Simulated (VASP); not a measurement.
LiCa: single point with PBE

Crystal: LiCa.

```
CELL_PARAMETERS angstrom
3.72881 0.00000 0.00000
-1.86440 3.22924 0.00000
0.00000 0.00000 5.36948
ATOMIC_POSITIONS crystal
Li 0.00000 0.00000 0.00000
Ca 0.33333 0.66667 0.50000
```

The cell was built by a generator and needn't be a form met in nature.

| Property | Result |
| --- | --- |
| Program | VASP 6.6.1 |
| Task | single point |
| Functional | PBE |
| Potentials or basis | VASP PAW PBE potentials, release 64 (Li_sv, Ca_sv) |
| Cutoff | 520 eV |
| k mesh | 6 × 6 × 4 |
| Occupations | gaussian, width 0.1 eV |
| Spin | no spin polarisation |
| Dipole correction | no |
| Further INCAR settings | ALGO = Normal; EDIFF = 1e-07; NBANDS = 14 |

```yaml
Band_gap_on_the_k_mesh: none (metal or under the smearing width)
```

Levels at points of the mesh, in eV from the Fermi level:
```
           k point  band 5  band 6  band 7  band 8  band 9  band 10
(0.00, 0.00, 0.00)  -22.83   -3.78    0.24    0.66    2.51     2.51
(0.50, 0.00, 0.00)  -22.87   -0.93   -0.16    0.81    1.21     3.30
(0.00, 0.00, 0.50)  -22.83   -3.00   -1.98    2.04    2.56     2.56
(0.50, 0.00, 0.50)  -22.87   -0.22   -0.17    0.67    0.86     2.81
```

Wall time 9.4 s on 1 thread of Intel(R) Xeon(R) Platinum 8488C (Sapphire Rapids) (shared host), peak memory 0.18 GiB.
